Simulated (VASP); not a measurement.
Level of theory: PBEsol GGA, VASP's PBE PAW potentials (set 64) (plane waves; VASP 6.6.1).

VASP ran on this input.

INCAR:
```
! general
SYSTEM  = Cs
PREC    = Accurate
ENCUT   = 400   ! plane-wave cut-off (eV)
LREAL   = .False.   ! projection in real space or not
LASPH   = .True.   ! aspherical one-centre terms
ICHARG  = 11   ! fixed density

! electronic loop
EDIFF   = 1E-7   ! SCF stop (eV)
NELM    = 100
ALGO    = Normal   ! blocked Davidson
LMAXMIX = 4

! smearing
ISMEAR  = 0   ! Gaussian
SIGMA   = 0.05

! functional
GGA     = PS

! output
LWAVE   = .False.
LCHARG  = .False.
LORBIT  = 11   ! lm-projected
```

### KPOINTS
```
k-points along high-symmetry lines
15
Line-mode
Reciprocal
  0.000000   0.000000   0.000000 ! GAMMA
  0.000000   0.500000   0.000000 ! X

  0.000000   0.500000   0.000000 ! X
  0.500000   0.500000   0.000000 ! M

  0.500000   0.500000   0.000000 ! M
  0.000000   0.000000   0.000000 ! GAMMA

  0.000000   0.000000   0.000000 ! GAMMA
  0.500000   0.500000   0.500000 ! R

  0.500000   0.500000   0.500000 ! R
  0.000000   0.500000   0.000000 ! X

  0.500000   0.500000   0.500000 ! R
  0.500000   0.500000   0.000000 ! M
```

POSCAR:
```
Cs
1
    4.9312902078     0.0000000000     0.0000000000
    0.0000000000     4.9312902078     0.0000000000
    0.0000000000     0.0000000000     4.9312902078
Cs
1
Direct
  0.0000000000   0.0000000000   0.0000000000
```

POTCAR, in this order: Cs_sv (PBE.64 set). Program: vasp_std. Read from the step before: CHGCAR.

The run wrote:

**OUTCAR**
```
 ion  position               nearest neighbor table
   1  0.000  0.000  0.000-
  LATTYP: Found a simple cubic cell.
 ALAT       =     4.9312902078
 Subroutine PRICEL returns:
 Original cell was already a primitive cell.
 Subroutine GETGRP returns: Found 48 space group operations
The static configuration has the point symmetry O_h .
The dynamic configuration has the point symmetry O_h .
 Subroutine INISYM returns: Found 48 space group operations
   k-points           NKPTS =     90   k-points in BZ     NKDIM =     90   number of bands    NBANDS=      8
   number of dos      NEDOS =    301   number of ions     NIONS =      1
   total plane-waves  NPLWV =  32768
   dimension x,y,z NGX =    32 NGY =   32 NGZ =   32
   dimension x,y,z NGXF=    64 NGYF=   64 NGZF=   64
   ions per type =               1
   PREC   = accura    normal or accurate (medium, high low for compatibility)
   ISTART =      0    job   : 0-new  1-cont  2-samecut
   ICHARG =     11    charge: 1-file 2-atom 10-const
   ISPIN  =      1    spin polarized calculation?
   LNONCOLLINEAR =      F non collinear calculations
   LSORBIT =      F    spin-orbit coupling
   INIWAV =      1    electr: 0-lowe 1-rand  2-diag
   ENCUT  =  400.0 eV  29.40 Ry    5.42 a.u.   8.04  8.04  8.04*2*pi/ulx,y,z
   NELM   =    100;   NELMIN=  2; NELMDL= -5     # of ELM steps
...
```

OSZICAR:
```
       N       E                     dE             d eps       ncg     rms          rms(c)
DAV:   1     0.525337067689E+02    0.52534E+02   -0.26027E+03  1440   0.638E+02
DAV:   2     0.327826366016E+01   -0.49255E+02   -0.48506E+02  1936   0.114E+02
DAV:   3    -0.101378349263E+01   -0.42920E+01   -0.42920E+01  1456   0.429E+01
DAV:   4    -0.107008211041E+01   -0.56299E-01   -0.56297E-01  2584   0.585E+00
DAV:   5    -0.107015600220E+01   -0.73892E-04   -0.73892E-04  1920   0.132E-01
DAV:   6    -0.107015608435E+01   -0.82155E-07   -0.82106E-07  2592   0.409E-03
   1 F= -.10701561E+01 E0= -.10699807E+01  d E =-.350811E-03
```

### OUTCAR
```
 val. band max:        0.3940118718   @ k =   0.1786   0.5000   0.0000

 cond. band min:       0.4899004082   @ k =   0.1429   0.5000   0.1429



 k-point     1 :       0.0000    0.0000    0.0000
  band No.  band energies     occupation
      1     -23.7131      2.00000
      2     -10.4128      2.00000
      3     -10.4128      2.00000
      4     -10.4128      2.00000
      5      -1.3431      2.00000
      6       1.6320      0.00000
      7       1.6320      0.00000
      8       4.6888      0.00000

 k-point     2 :       0.0000    0.0357    0.0000
  band No.  band energies     occupation
      1     -23.7130      2.00000
      2     -10.4153      2.00000
      3     -10.4126      2.00000
      4     -10.4126      2.00000
      5      -1.3322      2.00000
      6       1.6364      0.00000
      7       1.6365      0.00000
      8       4.6304      0.00000

 k-point     3 :       0.0000    0.0714    0.0000
  band No.  band energies     occupation
      1     -23.7127      2.00000
      2     -10.4226      2.00000
      3     -10.4119      2.00000
      4     -10.4119      2.00000
      5      -1.2998      2.00000
      6       1.6487      0.00000
      7       1.6495      0.00000
      8       4.4965      0.00000

 k-point     4 :       0.0000    0.1071    0.0000
  band No.  band energies     occupation
      1     -23.7122      2.00000
      2     -10.4344      2.00000
      3     -10.4110      2.00000
      4     -10.4110      2.00000
      5      -1.2464      2.00000
      6       1.6648      0.00000
      7       1.6709      0.00000
      8       4.3259      0.00000

 k-point     5 :       0.0000    0.1429    0.0000
  band No.  band energies     occupation
      1     -23.7116      2.00000
      2     -10.4499      2.00000
      3     -10.4096      2.00000
      4     -10.4096      2.00000
      5      -1.1731      2.00000
      6       1.6782      0.00000
      7       1.7000      0.00000
      8       4.1558      0.00000
...
```

This crystal is a metal: with nine electrons per cell, the fifth band is only half filled. The "val. band max" and "cond. band min" lines are the levels next to the Fermi level that this run finds by filling the points of the path alone, so their distance is no band gap. The crystal's true Fermi level can lie elsewhere and has to come from a run on a regular k-mesh. The density is held fixed in this step, so its total energy and stress have no physical meaning. Unless said otherwise, spin-orbit coupling is left out, though it shifts the bands of the heavy elements here.

The structure was generated: Cs was put into the simple-cubic type (Pm-3m), which need not be its known phase. It was relaxed first.
